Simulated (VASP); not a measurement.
Input of a VASP 6.6.1 run:

INCAR

```
PREC     = Accurate       # precision mode
ENCUT    = 600            # plane-wave cutoff, eV
EDIFF    = 1E-6           # SCF threshold, eV
ISMEAR   = 0              # smearing method
SIGMA    = 0.05           # smearing width, eV
LREAL    = F              # projectors in reciprocal space
LASPH    = T              # aspherical terms in the spheres
NELM     = 150            # most SCF steps
ALGO     = Normal         # electronic algorithm
ISIF     = 3              # what is computed and relaxed
LWAVE    = F              # write WAVECAR
LCHARG   = F              # write CHGCAR
ISPIN    = 2              # spin polarisation
MAGMOM   = 3 3 3 0        # initial moments
LORBIT   = 11             # projections on sites
LMAXMIX  = 4              # l up to which the mixer works
GGA      = RP             # functional
IBRION   = 2              # ionic algorithm
NSW      = 60             # ionic steps
EDIFFG   = -0.02          # ionic threshold
```

KPOINTS

```
Automatic mesh
0
Gamma
  7 7 7
```

Contents of POSCAR:

```
Fe3Cl
1.0
    0.0000000000      3.4270001000      3.4270001000
    3.4270001000      0.0000000000      3.4270001000
    3.4270001000      3.4270001000      0.0000000000
Fe Cl
3 1
Direct
    0.7500000000      0.7500000000      0.7500000000
    0.2500000000      0.2500000000      0.2500000000
    0.0000000000      0.0000000000      0.0000000000
    0.5000000000      0.5000000000      0.5000000000
```

Potentials or basis: VASP PAW PBE potentials, release 64 (Fe, Cl).

Command:

```bash
$ cat potpaw_PBE.64/Fe/POTCAR potpaw_PBE.64/Cl/POTCAR > POTCAR
$ mpirun -np 1 vasp_std > vasp.out
```

(1) What does it give for the net moment?

(2) Predict the band gap on the k mesh.

(3) What does it give for the site moments?

(4) Predict the relaxed cell.

## Answers

(1) 8.16 μB per cell.

(2) none (metal or under the smearing width).

(3) Fe +2.70, +2.73; Cl +0.15 μB.

(4) a = 4.286 Å, b = 4.286 Å, c = 4.286 Å, α = 60.00°, β = 60.00°, γ = 60.00°.

Caveat: semilocal functionals often make such compounds metallic where correlation or magnetic order opens a gap, which also shifts bond lengths; only a ferromagnetic start was run, and an antiferromagnetic order may lie lower in energy.

Timing: the RPBE cell relaxation behind this (4 atoms in its input) took 3.5 min (wall time) on one MPI rank of Intel Xeon 6975P-C (Granite Rapids). The host was shared with other jobs, which can slow a run.
